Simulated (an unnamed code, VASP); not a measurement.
**Te2Pd in two plane-wave programs**

One calculation is typed for both programs; each brings its own data sets. How far apart do they land? The cell is taken from a series of runs on this material, whose earlier steps may have relaxed, scaled, displaced or heated it; both programs get it as it stands.

Program: the unnamed code. Level of theory: plane waves, with VASP 6.6.1 beside it; PBEsol. Results are calculated unless marked as measured.

## 1. The starting structure

The cell holds 3 atoms: 1 Pd and 2 Te. Cell: a = 4.123 Å, b = 4.123 Å, c = 30.424 Å, α = 90.0°, β = 90.0°, γ = 120.0°. Vacuum lies along c.

## 2. The unnamed code: zone-centre phonons, PBEsol

The unnamed code runs on its PAW soft_1 files.

Second derivatives magnify differences that forces hide, and they need a tight electronic threshold.

The input, input.yaml:

```yaml
crystal:
  lattice:
    - [4.1229386922, 0.0, 0.0]
    - [-2.0614693461, 3.5705696457, 0.0]
    - [0.0, 0.0, 30.424]
  atoms:
    - { symbol: Pd, position: [0.0, 0.0, 0.328687878] }
    - { symbol: Te, position: [0.3333333333, 0.6666666667, 0.3706798257] }
    - { symbol: Te, position: [0.6666666667, 0.3333333333, 0.2866959303] }
  periodic: [true, true, false]
kpoints:
  mp_grid: { grid: [12, 12, 1] }
hamiltonian:
  xc: pbesol
  pseudopotentials: { kind: paw, paw: { folder: soft_1 }, xc_functional: pbe }
scf:
  occupations: { method: fixed }
output:
  eigenvalues: true
phonons:
  method: dfpt
```

On the command line:

```sh
$ dft run input.yaml --threads 4 --pin off --max-ram 16384MiB --backend cpu --events-out ev --progress --plain --runs-dir out
```

Numbers of over 12 decimals in the logs are rounded to 6 here.

The program printed:

```text
Warning: crystal.symmetry: narrowed to the stabiliser of the run's FFT grids — unitary ops 12 → 6. A phonons.method: dfpt run fills in the rows of the dynamical matrix that it does not solve by its symmetry operations, which is exact only for operations that map its FFT grids onto themselves: filled in by any other, the frequencies could depend on the order in which like atoms are typed, or, by more than the grids' own error, on where the crystal sits among the grids' points. Excluded: 6 operations. The run can therefore solve more perturbations, solve them on more k-points, or both, and cost more. [rest of the remark cut]
Engine: dft, x86_64-unknown-linux-gnu
Pseudopotentials: kind: paw
Pseudopotential: Pd, paw, valence charge 18, recommended cutoff 420 eV (normal), soft_1/Pd.paw
Pseudopotential: Te, paw, valence charge 16, recommended cutoff 420 eV (normal), soft_1/Te.paw
Functional definition: PBEsol
  exchange = pbesol_x
  correlation = pbesol_c
Crystal: 3 atoms, lattice volume = 447.879 Å³
Basis set: ecut = 420 eV, 8633 PW (Γ), exchange–correlation on 60×60×432 points (8 copies of the dense FFT grid, shifted against one another)
Bands: 30, of which v1, the nominal top of the filled ones, is band 25 counted from 1 (24 counted from 0)
Symmetry: 12 space group operations
k-points: 43 of 144 (irreducible under 2 space group operations, time reversal used)
Non-local potential: Pd, projectors of the file, l = 0: 2, l = 1: 2, l = 2: 2, l = 3: 1
Non-local potential: Te, projectors of the file, l = 0: 2, l = 1: 2, l = 2: 2, l = 3: 1
PAW form: soft (Blöchl's): semilocal exchange-correlation on the pseudo side does not see the compensation charge
PAW frozen core: Pd, regenerated for the run's functional, and the local potential with it (the file was generated under x = pbe(κ = 0.804, μ = 0.219515), c = pbe(β = 0.066725))
PAW frozen core: Te, regenerated for the run's functional, and the local potential with it (the file was generated under x = pbe(κ = 0.804, μ = 0.219515), c = pbe(β = 0.066725))
PAW one-centre angular grid: Pd, 590 points (default); XC on 64 Gauss nodes
PAW one-centre angular grid: Te, 590 points (default); XC on 64 Gauss nodes
Initial density: superposition of atomic densities (neutral atoms: chi_scale 0, normalization atom)
Initial wavefunctions: pseudopotential atomic-orbital guess
Functional: x = pbesol(κ = 0.804, μ = 0.123457), c = pbesol(β = 0.046)
SCF iter   1: F=—  HF=-20714.095467 eV  |F-HF|=—  |Δ(HF+E_count)|=         —  Δρ=6.30e-2  dr2=2.72e1  ethr=3.10e-3  ⟨swp⟩=6.9  Hψ=6322  notcnv=0  defer=129
preconditioner: auto → Resta (q_TF=auto, 1.893 Å⁻¹)  ε∞=2.1  [insulator: Δε(μ)=1.088 eV  Ē_g=7.850 eV  n_scr=60 (ndim 8)  ℏωp=8.2 eV  f_vac=0.781  ε∞_Penn≈2.1  vacuum switching on, ρ_ref=4.5e-3 e/Å³]
SCF iter   2: F=—  HF=-20717.166391 eV  |F-HF|=—  |Δ(HF+E_count)|=    3.07e0  Δρ=6.70e-2  dr2=2.98e1  ethr=3.10e-3  ⟨swp⟩=5.7  Hψ=5099  notcnv=0  defer=128
SCF iter   3: F=—  HF=-20710.700386 eV  |F-HF|=—  |Δ(HF+E_count)|=    6.47e0  Δρ=1.42e-2  dr2=1.51e0  ethr=3.10e-3  ⟨swp⟩=4.3  Hψ=3761  notcnv=0  defer=129
SCF iter   4: F=—  HF=-20710.556696 eV  |F-HF|=—  |Δ(HF+E_count)|=   1.44e-1  Δρ=1.06e-2  dr2=7.79e-1  ethr=3.02e-3  ⟨swp⟩=3.6  Hψ=2615  notcnv=0  defer=129
SCF iter   5: F=—  HF=-20710.469959 eV  |F-HF|=—  |Δ(HF+E_count)|=   8.67e-2  Δρ=3.79e-3  dr2=1.07e-1  ethr=1.56e-3  ⟨swp⟩=2.1  Hψ=2144  notcnv=0  defer=129
SCF iter   6: F=—  HF=-20710.454258 eV  |F-HF|=—  |Δ(HF+E_count)|=   1.57e-2  Δρ=2.15e-3  dr2=3.59e-2  ethr=2.13e-4  ⟨swp⟩=2.0  Hψ=1809  notcnv=0  defer=129
SCF iter   7: F=—  HF=-20710.449680 eV  |F-HF|=—  |Δ(HF+E_count)|=   4.58e-3  Δρ=5.62e-4  dr2=2.89e-3  ethr=7.17e-5  ⟨swp⟩=2.1  Hψ=1750  notcnv=0  defer=129
SCF iter   8: F=—  HF=-20710.449059 eV  |F-HF|=—  |Δ(HF+E_count)|=   6.21e-4  Δρ=2.61e-4  dr2=5.14e-4  ethr=5.78e-6  ⟨swp⟩=2.5  Hψ=1902  notcnv=0  defer=129
SCF iter   9: F=—  HF=-20710.448977 eV  |F-HF|=—  |Δ(HF+E_count)|=   8.18e-5  Δρ=3.89e-5  dr2=1.07e-5  ethr=1.03e-6  ⟨swp⟩=3.1  Hψ=2366  notcnv=0  defer=129
SCF iter  10: F=—  HF=-20710.448982 eV  |F-HF|=—  |Δ(HF+E_count)|=   5.11e-6  Δρ=1.81e-5  dr2=2.44e-6  ethr=2.14e-8  ⟨swp⟩=3.2  Hψ=2803  notcnv=0  defer=129
SCF iter  11: F=—  HF=-20710.449059 eV  |F-HF|=—  |Δ(HF+E_count)|=   7.61e-5  Δρ=2.39e-6  dr2=5.35e-8  ethr=4.89e-9  ⟨swp⟩=2.7  Hψ=1844  notcnv=0  defer=128
SCF iter  12: F=—  HF=-20710.449059 eV  |F-HF|=—  |Δ(HF+E_count)|=   9.84e-9  Δρ=5.27e-7  dr2=1.62e-9  ethr=1.07e-10  ⟨swp⟩=3.4  Hψ=2313  notcnv=0  defer=128
SCF iter  13: F=-20710.449059 eV  HF=-20710.449059 eV  |F-HF|=7.28e-12  |Δ(HF+E_count)|=  3.64e-12  Δρ=1.01e-7  dr2=7.12e-11  ethr=1.00e-12  ⟨swp⟩=30.9  Hψ=16525  notcnv=0
SCF 1 converged in 13 iterations: F = -20710.449059 eV  dr2 = 7.12e-11
  greatest PAW one-centre occupation: 0.999 electrons in one spin orbital (limit 2), on the Pd atom at site 0 (counted from 0), in its partial waves of l = 0
DFPT response loops at Γ: preconditioner auto → none (the input reference at scf.mixing.eps_inf says where Resta's filter doesn't serve); β = 0.50; Broyden in place of MSR1
SCF converged after 13 iterations
Free energy (F): -20710.449059 eV
Harris-Foulkes:  -20710.449059 eV  (|F-HF|=7.28e-12)
Internal energy: -20710.449059 eV  (E = F + TS)
E sigma→0 (E₀):  -20710.449059 eV
Fermi energy:    -4.708348 eV
--- Per-component energies (eV) ---
  E_band       = -1553.744083
  E_kinetic    = 791.387368
  E_local      = -102487.370354  (includes V_loc(G=0)·N_el)
  E_nonlocal   = 506.969611
  E_hartree    = 50614.375485
  E_xc         = -380.261362
  E_vxc        = -377.859421  (∫ρ·V_xc dr)
  E_paw        = -12930.347397  (= ΣΔE_a)
  E_vpaw       = -1215.621797  (= ΣTr[D̂ρ^β])
  E_aug_tail   = 0.000382  (compensation charges beyond the density's cutoff)
  E_ewald      = 43173.745060
  E_core_change = 1.052148  (= ΣΔE_core)
  E_smearing   = -0.000000  (= −TS)
  E_closure    = -0.000000  (closes the sum)
  Σ components = -20710.449059   (vs F -20710.449059, Δ=0.00e0)
--- Band table (eV; the first three rows and the last of 43) ---
  k-point 0: bands = [... 21 lower, -6.4613, -5.2500, -4.9360, -4.9360, -3.2254, -3.2254, -0.8290 (-0.8292°), -0.7616, ... 1 higher]
  k-point 1: bands = [... 21 lower, -6.5569, -5.2846, -5.1125, -5.0559, -3.5566, -3.2540, -0.5943 (-0.5950°), -0.5549, ... 1 higher]
  k-point 2: bands = [... 21 lower, -6.8658, -5.8643, -5.4002, -4.8356, -4.2385, -3.2823, -0.3302 (-0.3309°), -0.2074, ... 1 higher]
  k-point 42: bands = [... 21 lower, -7.9043, -7.1267, -6.8982, -5.8223, -4.2007, -3.6363, 0.4852 (0.4852°), 0.7441, ... 1 higher]
  ° read free of the cell's end (the report's vacuum.weakly_bound_levels)
--- Phonons (Γ-DFPT): 6 representative perturbations + reference, on 43 of 144 k-points (Σ response iterations 24) ---
  ASR residual: 4.546e-4 → 0.000e0 eV/Å²; symmetrization residual: 2.992e-5 eV/Å²
  The last average, over the group as it would stand without the narrowing to the FFT grids, took up to 4.867e-6 eV/Å² of the zone centre's force constants
  ASR residual per site (eV/Å²): 4.55e-4 1.47e-4 1.37e-4
  Γ frequencies (cm⁻¹): 0.00 0.00 0.00 115.44 115.44 135.27 173.63 173.63 188.81
  non-analytic LO–TO correction: not included (Born effective charges unavailable; polar crystals: no LO–TO splitting at Γ)
```

It took 39 s on 4 threads of AMD EPYC 9R45 (Zen 5), shared host; peak memory 2.1 GiB.

(Part 1 of 2 ends here.)

[Lines on the potential files, build, host, timing and source positions are cut from VASP's logs without a mark.]

[Logs are printed without paths, hosts, clocks, repeated set-up lines and the standing remarks that a program may print on its own settings, such as how far it seeks lower states.]

[Hosts, paths, dates, database ids (printed as entryN), source tags and the programs' standing remarks are cut or masked in the printed files.]

[VASP runs that did not converge can be left out without a line of their own.]
